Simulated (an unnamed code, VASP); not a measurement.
# Cross-check of SnBr2 between VASP and the unnamed code, part 2 of 2

Wanted: the spread between two codes on one cell, functional and k mesh. The cell is generated by rule, not measured, and may not be a known phase. The cell is taken from a series of runs on this material, whose earlier steps may have relaxed, scaled, displaced or heated it; both programs get it as it stands.

VASP 6.6.1 and the unnamed code.

So far: Starting point; VASP: zone-centre phonons, PBE.

The structure was built from a prototype and need not be the compound's stable phase.

## 3. The unnamed code: zone-centre phonons, PBE

Level of this step: the unnamed code beside VASP: Kohn-Sham DFT, plane waves, PBE (unnamed code).

The unnamed code runs on its PAW soft_1 files.

The same cell, functional and mesh now go to the unnamed code, which takes its cutoff from its data sets.

Input file input.yaml:

```yaml
crystal:
  lattice:
    - [0.0, 3.6646019691, 3.6646019691]
    - [3.6646019691, 0.0, 3.6646019691]
    - [3.6646019691, 3.6646019691, 0.0]
  atoms:
    - { symbol: Sn, position: [0.0, 0.0, 0.0] }
    - { symbol: Br, position: [0.25, 0.25, 0.25] }
    - { symbol: Br, position: [0.75, 0.75, 0.75] }
kpoints:
  mp_grid: { grid: [8, 8, 8] }
hamiltonian:
  xc: pbe
  pseudopotentials: { kind: paw, paw: { folder: soft_1 } }
scf:
  occupations: { method: fixed }
output:
  eigenvalues: true
phonons:
  method: dfpt
  qmesh: [4, 4, 4]
  temperatures: { t_max: 1000, t_step: 50 }
  qpath:
    path:
      - [[0.0, 0.0, 0.0], [0.5, 0.0, 0.5], [0.625, 0.25, 0.625]]
      - [[0.375, 0.375, 0.75], [0.0, 0.0, 0.0], [0.5, 0.5, 0.5], [0.5, 0.25, 0.75], [0.5, 0.0, 0.5]]
    npoints: 10
  non_analytic_term:
    high_frequency_dielectric_tensor: [[6.1744, 0.0, 0.0], [0.0, 6.1744, 0.0], [0.0, 0.0, 6.1744]]
    born_effective_charges:
      - { species: Sn, tensor: [[4.0579, 0.0, 0.0], [0.0, 4.0579, 0.0], [0.0, 0.0, 4.0579]] }
      - { species: Br, tensor: [[-2.029, 0.0, 0.0], [0.0, -2.029, 0.0], [0.0, 0.0, -2.029]] }
      - { species: Br, tensor: [[-2.029, 0.0, 0.0], [0.0, -2.029, 0.0], [0.0, 0.0, -2.029]] }
    source: "zone-centre run at this cell"
```

Run with:

```sh
$ dft run input.yaml --threads 4 --pin off --max-ram 10240MiB --backend cpu --events-out ev --progress --plain --runs-dir out
```

Numbers of over 12 decimals in the logs are rounded to 6 here.

The log of the run:

```text
Warning: phonons: the dynamical matrix that this run interpolates holds no multipole term above the dipole-dipole one, and a site of this crystal is no centre of inversion, so its interpolated transverse optical and acoustic branches and sound speeds can stay off near Gamma, and the density of states and the thermodynamics with them. What a run solves at a wave vector of phonons.qpoints, Gamma apart, where the deck admits one, is free of this, and under fd what a larger phonons.supercell samples
Engine: dft, aarch64-unknown-linux-gnu
Pseudopotentials: kind: paw
Pseudopotential: Sn, paw, valence charge 14, recommended cutoff 420 eV (normal), soft_1/Sn.paw
Pseudopotential: Br, paw, valence charge 7, recommended cutoff 420 eV (normal), soft_1/Br.paw
Functional definition: PBE
  parameter kappa = 0.804
  parameter beta = 0.066725
  exchange = pbe_x(kappa = kappa, mu = beta*pi^2/3)
  correlation = pbe_c(beta = beta)
Crystal: 3 atoms, lattice volume = 98.426 Å³
Basis set: ecut = 420 eV, 1917 PW (Γ), exchange–correlation on 72×72×72 points (8 copies of the dense FFT grid, shifted against one another)
Bands: 18, of which v1, the nominal top of the filled ones, is band 14 counted from 1 (13 counted from 0)
Symmetry: 48 space group operations
k-points: 29 of 512
Non-local potential: Sn, projectors of the file, l = 0: 2, l = 1: 2, l = 2: 2, l = 3: 1
Non-local potential: Br, projectors of the file, l = 0: 2, l = 1: 2, l = 2: 2
PAW form: soft (Blöchl's): semilocal exchange-correlation on the pseudo side does not see the compensation charge
PAW one-centre angular grid: Sn, 590 points (default); XC on 64 Gauss nodes
PAW one-centre angular grid: Br, 110 points (default); XC on 64 Gauss nodes
Initial density: superposition of atomic densities (chi_scale 0.1, normalization cell, long waves kept (reshape's long-wave potential 0.00 eV rms))
Initial wavefunctions: pseudopotential atomic-orbital guess
Functional: x = pbe(κ = 0.804, μ = 0.219515), c = pbe(β = 0.066725)
SCF iter   1: F=—  HF=-11592.996931 eV  |F-HF|=—  |Δ(HF+E_count)|=         —  Δρ=2.14e-2  dr2=5.19e-1  ethr=3.10e-3  ⟨swp⟩=5.0  Hψ=2237  notcnv=0  defer=42
preconditioner: auto → none  [insulator: Δε(μ)=1.981 eV  Ē_g=9.110 eV  n_scr=14 (ndim 8)  ℏωp=15.9 eV  f_vac=0.065  ε∞_Penn≈4.0]
SCF iter   2: F=—  HF=-11592.819691 eV  |F-HF|=—  |Δ(HF+E_count)|=   1.77e-1  Δρ=7.40e-3  dr2=6.09e-2  ethr=1.86e-3  ⟨swp⟩=3.0  Hψ=1326  notcnv=0  defer=37
SCF iter   3: F=—  HF=-11592.815969 eV  |F-HF|=—  |Δ(HF+E_count)|=   3.72e-3  Δρ=3.60e-3  dr2=8.95e-3  ethr=2.17e-4  ⟨swp⟩=2.1  Hψ=778  notcnv=0  defer=47
SCF iter   4: F=—  HF=-11592.818121 eV  |F-HF|=—  |Δ(HF+E_count)|=   2.15e-3  Δρ=8.45e-4  dr2=5.25e-4  ethr=3.20e-5  ⟨swp⟩=2.7  Hψ=875  notcnv=0  defer=51
SCF iter   5: F=—  HF=-11592.818457 eV  |F-HF|=—  |Δ(HF+E_count)|=   3.36e-4  Δρ=8.12e-5  dr2=3.52e-6  ethr=1.88e-6  ⟨swp⟩=2.0  Hψ=803  notcnv=0  defer=51
SCF iter   6: F=—  HF=-11592.818466 eV  |F-HF|=—  |Δ(HF+E_count)|=   8.88e-6  Δρ=1.90e-5  dr2=3.87e-7  ethr=1.26e-8  ⟨swp⟩=2.0  Hψ=928  notcnv=0  defer=23
SCF iter   7: F=—  HF=-11592.818466 eV  |F-HF|=—  |Δ(HF+E_count)|=   3.57e-7  Δρ=2.35e-6  dr2=2.84e-9  ethr=1.38e-9  ⟨swp⟩=2.0  Hψ=915  notcnv=0
SCF iter   8: F=—  HF=-11592.818466 eV  |F-HF|=—  |Δ(HF+E_count)|=  1.22e-10  Δρ=2.02e-7  dr2=1.70e-11  ethr=1.01e-11  ⟨swp⟩=2.0  Hψ=912  notcnv=0
SCF iter   9: F=-11592.818466 eV  HF=-11592.818466 eV  |F-HF|=7.28e-12  |Δ(HF+E_count)|=  2.18e-11  Δρ=9.54e-9  dr2=5.44e-14  ethr=1.00e-12  ⟨swp⟩=8.1  Hψ=3244  notcnv=0
SCF 1 converged in 9 iterations: F = -11592.818466 eV  dr2 = 5.44e-14
  greatest PAW one-centre occupation: 0.993 electrons in one spin orbital (limit 2), on the Sn atom at site 0 (counted from 0), in its partial waves of l = 2
NSCF: frozen V_eff on 29 k-points
NSCF: frozen V_eff on 59 k-points
DFPT response loops at q = (0, 0, 0) (fractional): preconditioner auto → none (the input reference at scf.mixing.eps_inf says where Resta's filter doesn't serve); β = 0.50; Broyden in place of MSR1
NSCF: frozen V_eff on 576 k-points
DFPT response loops at q = (0, 0, 0.25) (fractional): preconditioner auto → Resta (q_TF=auto, 2.213 Å⁻¹)  ε∞=5.2 (no band partly filled); β = 1.00, the filter's whole step (`scf.mixing.beta` (0.50) is not read by the response loops at its default; to damp them type it under 1.00, their step now; it binds the ground state too); Broyden in place of MSR1
NSCF: frozen V_eff on 300 k-points
DFPT response loops at q = (0, 0, -0.5) (fractional): mixed as the last ones told, above
NSCF: frozen V_eff on 328 k-points
DFPT response loops at q = (0, 0.25, 0.25) (fractional): preconditioner auto → none (the input reference at scf.mixing.eps_inf says where Resta's filter doesn't serve); β = 0.50; Broyden in place of MSR1
NSCF: frozen V_eff on 1024 k-points
DFPT response loops at q = (0, 0.25, -0.5) (fractional): preconditioner auto → Resta (q_TF=auto, 2.213 Å⁻¹)  ε∞=5.2 (no band partly filled); β = 1.00, the filter's whole step (`scf.mixing.beta` (0.50) is not read by the response loops at its default; to damp them type it under 1.00, their step now; it binds the ground state too); Broyden in place of MSR1
NSCF: frozen V_eff on 576 k-points
DFPT response loops at q = (0, 0.25, -0.25) (fractional): mixed as the last ones told, above
NSCF: frozen V_eff on 190 k-points
DFPT response loops at q = (0, -0.5, -0.5) (fractional): mixed as the last ones told, above
NSCF: frozen V_eff on 328 k-points
DFPT response loops at q = (0.25, -0.5, -0.25) (fractional): mixed as the last ones told, above
SCF converged after 9 iterations
Free energy (F): -11592.818466 eV
Harris-Foulkes:  -11592.818466 eV  (|F-HF|=7.28e-12)
Internal energy: -11592.818466 eV  (E = F + TS)
E sigma→0 (E₀):  -11592.818466 eV
Fermi energy:    3.783158 eV
--- Per-component energies (eV) ---
  E_band       = -188.052508
  E_kinetic    = 426.751880
  E_local      = -1796.959292  (includes V_loc(G=0)·N_el)
  E_nonlocal   = 247.957044
  E_hartree    = 780.073435
  E_xc         = -518.433971
  E_vxc        = -295.949107  (∫ρ·V_xc dr)
  E_paw        = -8994.335339  (= ΣΔE_a)
  E_vpaw       = -330.000188  (= ΣTr[D̂ρ^β])
  E_aug_tail   = 0.000288  (compensation charges beyond the density's cutoff)
  E_ewald      = -1737.872511
  E_smearing   = -0.000000  (= −TS)
  E_closure    = 0.000000  (closes the sum)
  Σ components = -11592.818466   (vs F -11592.818466, Δ=0.00e0)
--- Band table (eV; the first three rows and the last of 29) ---
  k-point 0: bands = [... 10 lower, 1.5166, 2.5322, 2.5322, 2.5322, 6.3820, 6.3820, 6.3820, 10.7920]
  k-point 1: bands = [... 10 lower, 1.5011, 2.4704, 2.4704, 2.9074, 6.4414, 6.5300, 6.5300, 11.2129]
  k-point 2: bands = [... 10 lower, 1.4744, 2.3160, 2.3160, 3.4308, 6.8283, 6.9233, 6.9233, 11.7763]
  k-point 28: bands = [... 10 lower, 1.5602, 3.1357, 3.3733, 3.4116, 7.5976, 7.5976, 7.9559, 10.9047]
--- Phonons (Γ-DFPT): 2 representative perturbations + reference (Σ response iterations 6) ---
  ASR residual: 2.558e-5 → 0.000e0 eV/Å²; symmetrization residual: 1.102e-5 eV/Å²
  ASR residual per site (eV/Å²): 6.02e-6 2.56e-5 2.56e-5
  Γ frequencies (cm⁻¹): 0.00 0.00 0.00 11.70 11.70 11.70 107.80 107.80 107.80
--- Phonons (arbitrary-q DFPT): 8 irreducible q on the 4×4×4 mesh ---
  q = [0.0000, 0.0000, 0.0000] (star 1, of the zone-centre solve; hermiticity 1.28e-5, symmetrization 1.93e-11): -0.00 0.00 0.00 11.70 11.70 11.70 107.80 107.80 107.80
  q = [0.0000, 0.0000, 0.2500] (star 8, 2 solved perturbations on 288 of 512 k-point pairs; hermiticity 1.27e-5, symmetrization 4.53e-12): -19.29 -19.29 40.51 40.51 50.76 94.09 101.17 101.17 128.49
  q = [0.0000, 0.0000, -0.5000] (star 4, 2 solved perturbations on 150 of 512 k-point pairs; hermiticity 1.62e-5, symmetrization 8.88e-7): -30.80 -30.80 58.16 61.32 61.32 91.36 91.36 97.76 104.53
  q = [0.0000, 0.2500, 0.2500] (star 6, 4 solved perturbations in 528 linear systems a pass and spin channel, the states on 164 of 512 k-point pairs; hermiticity 1.14e-5, symmetrization 1.03e-12): -31.87 -31.87 22.12 22.12 74.89 80.18 100.80 100.80 137.78
  q = [0.0000, 0.2500, -0.5000] (star 24, 4 solved perturbations in 1600 linear systems a pass and spin channel, the states on 512 of 512 k-point pairs; hermiticity 7.38e-6, symmetrization 1.37e-7): -35.54 -12.12 41.34 52.70 53.37 89.86 89.88 94.84 122.89
  q = [0.0000, 0.2500, -0.2500] (star 12, 4 solved perturbations in 904 linear systems a pass and spin channel, the states on 288 of 512 k-point pairs; hermiticity 1.30e-5, symmetrization 1.04e-11): -26.04 -24.00 35.03 68.92 71.66 75.30 85.65 99.82 121.16
  q = [0.0000, -0.5000, -0.5000] (star 3, 4 solved perturbations in 308 linear systems a pass and spin channel, the states on 95 of 512 k-point pairs; hermiticity 3.43e-6, symmetrization 1.64e-8): -39.33 -39.33 -20.56 38.54 38.54 89.42 89.42 112.64 127.24
  q = [0.2500, -0.5000, -0.2500] (star 6, 4 solved perturbations in 502 linear systems a pass and spin channel, the states on 164 of 512 k-point pairs; hermiticity 2.26e-6, symmetrization 3.38e-7): -36.31 24.73 25.62 63.31 63.31 79.46 79.46 96.61 123.95
  sum rule: each row above includes the acoustic sum rule's correction from the zone centre's row sums; it moved no ω² by more than (0.30 cm⁻¹)²
  mesh force constants: q→R imaginary residual 8.38e-18; ASR residual 2.558e-5 → 0.000e0 eV/Å²; symmetrization residual 1.332e-15 eV/Å²
  interpolated dispersion: 63 rows × 9 modes
  density of states and harmonic sums: on the 16×16×16 q-mesh, interpolated from the force constants of a 4×4×4 supercell (with the dipole–dipole term of supplied tensors)
  largest difference from the sums on the solved wave vectors: F 6.40e-2 eV, S 7.89e-5 and C_V 1.48e-5 eV/K
  zero-point energy: 0.033950 eV/cell   skipped modes (ω ≤ 0): 265, of them read as no rigid motion or as one in doubt: 262 (1.796e0 modes/cell left out, lowest -39.33 cm⁻¹)   left out of the sums: 2.00e-1 of the cell's modes: C_V's classical limit lies that fraction below 3 k_B per atom; for a crystal, a wire or a layer, F and S can be off by more, and a phonons.interpolated_qmesh denser along its periods is the remedy for the sampling
```

It took 3.4 min on 4 threads of Arm Neoverse V1, shared host; peak memory 2 GiB.

## 4. Comparison

Known differences besides the potentials themselves: fixed occupations in the unnamed code, narrow Gaussian smearing in VASP; VASP's run holds the zone centre alone; the cutoff is 420 eV in the unnamed code and 500 eV in VASP. Total energies have different zeros and are not compared.

The two programs side by side:

```tsv
quantity	unnamed code	VASP	difference
optical mode 1 to 3 (cm⁻¹)	11.7	13.1	-1.4
optical mode 4 to 6 (cm⁻¹)	107.8	107.8	+0.03 %
```

Modes are paired by rising frequency, not by their patterns, so a pair may set unlike modes beside each other; they are those without the splitting of longitudinal modes.

## 5. Outcome

```json
{"r.m.s. difference of the optical zone-centre modes, each program's sorted by frequency (zone-centre phonons, PBE)": "1.0 cm⁻¹"}
```

**Reading.** The r.m.s. difference of the optical zone-centre modes, each program's sorted by frequency is 1.0 cm⁻¹ (zone-centre phonons, PBE). How closely two codes agree says nothing of how well the functional describes the real material.

[Lines on the potential files, build, host, timing and source positions are cut from VASP's logs without a mark.]

[Logs are printed without paths, hosts, clocks, repeated set-up lines and the standing remarks that a program may print on its own settings, such as how far it seeks lower states.]

[Hosts, paths, dates, database ids (printed as entryN), source tags and the programs' standing remarks are cut or masked in the printed files.]

[VASP runs that did not converge can be left out without a line of their own.]
